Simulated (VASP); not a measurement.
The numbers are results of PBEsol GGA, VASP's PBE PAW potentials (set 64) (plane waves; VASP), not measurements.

VASP ran on this input.

INCAR:
```
SYSTEM = SnO
PREC = Accurate
ENCUT = 620
EDIFF = 1E-6
NELM = 100
ALGO = Normal
LREAL = .FALSE.
LASPH = .TRUE.
ISMEAR = 1
SIGMA = 0.1
GGA = PS
LMAXMIX = 4
LWAVE = .FALSE.
LCHARG = .FALSE.
IBRION = 2
ISIF = 3
NSW = 40
EDIFFG = -0.02
PSTRESS = 300
```

KPOINTS:
```
Automatic mesh
0
G
  9 9 8
0 0 0
```

### POSCAR
```
SnO
1.0
  3.5603111639   0.0000000000   0.0000000000
  0.0000000000   3.5603111639   0.0000000000
  0.0000000000   0.0000000000   4.0121281944
Sn O
2 2
Cart
  1.7801555819   0.0000000000   2.8436483789
  0.0000000000   1.7801555819   1.1684798155
  1.7801555819   1.7801555819   0.0000000000
  0.0000000000   0.0000000000   0.0000000000
```

POTCAR, in this order: Sn_d O (PBE.64 set). Program: vasp_std.

Without a dispersion term in the relaxation, distances and binding between the weakly bound layers, chains or molecules are unreliable, and so is what depends on them. Unless said otherwise, spin-orbit coupling is left out, though it shifts the bands of the heavy elements here.

Problem. Estimate the energy per atom (σ→0) and band gap (on the k-mesh).

Solution. 
The energy per atom (σ→0) is -5.767 eV/atom. The band gap (on the k-mesh) comes out as none (metal, semimetal or under 0.01 eV).

OSZICAR:
```
...
DAV:   8    -0.230802544402E+02    0.19415E-01   -0.30265E-01  5504   0.484E+00    0.798E-01
DAV:   9    -0.230665101729E+02    0.13744E-01   -0.90661E-02  5800   0.404E+00    0.192E-01
DAV:  10    -0.230669877490E+02   -0.47758E-03   -0.88288E-03  5624   0.116E+00    0.970E-02
DAV:  11    -0.230668002845E+02    0.18746E-03   -0.13506E-03  5648   0.484E-01    0.180E-02
DAV:  12    -0.230668223118E+02   -0.22027E-04   -0.24884E-04  4544   0.109E-01    0.220E-02
DAV:  13    -0.230668153045E+02    0.70073E-05   -0.35074E-05  5272   0.699E-02    0.190E-03
DAV:  14    -0.230668154494E+02   -0.14487E-06   -0.25922E-06  3240   0.145E-02
   1 F= -.13544087E+02 E0= -.13543915E+02  d E =-.135441E+02
```

The compound is SnO in the litharge structure. It was relaxed first under an external pressure of 30 GPa. F and E0 in the last line of OSZICAR include the pressure–volume term, so they are enthalpies of the cell; the energy per atom leaves that term out.
